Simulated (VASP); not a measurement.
The system is Ga2PN.

```
N P Ga
1.0
     3.64717    0.00000    0.00000
    -1.82358    3.15854    0.00000
     0.00000    0.00000    6.05865
N P Ga
1 1 2
Direct
  0.66667 0.33333 0.99387
  0.33333 0.66667 0.50046
  0.66667 0.33333 0.66231
  0.33333 0.66667 0.09335
```

The cell was built by a generator and needn't be a form met in nature.

The cell isn't the ideal one: hydrostatic strain +3.8%.

Base run:

| Item | Value |
| --- | --- |
| Program | VASP 6.6.1 |
| Functional | PBE |
| Potentials or basis | VASP PAW PBE potentials, release 64 (N, P, Ga_d) |
| Cutoff | 520 eV |
| k mesh | 12 × 12 × 4 |
| Occupations | fermi-dirac, width 0.02 eV |
| Spin | no spin polarisation |

Its results: band gap on the k mesh none (metal or under the smearing width); pressure -6.5 GPa; largest force 0.107 eV/Å.

The run is repeated on the same cell with these changes: functional from PBE to r2SCAN; further incar settings from ALGO = Fast; EDIFF = 1e-06; NBANDS = 26 to ALGO = Normal; EDIFF = 1e-06; NBANDS = 26. What comes out?

Band gap on the k mesh none (metal or under the smearing width); pressure -10.0 GPa; largest force 0.058 eV/Å.

Caveats: the PAW data sets were made with another functional, which shifts forces and pressure a little (some runs).

Wall time of the runs with 4 atoms in the input: PBE single point, 1.8 min; r2SCAN single point, 5.5 min. They ran on one MPI rank of Intel Xeon Platinum 8488C (Sapphire Rapids). Launch command: `mpirun -np 1 vasp_std > vasp.out`. The times give a sense of scale, and aren't a controlled comparison. The hosts were shared with other jobs.
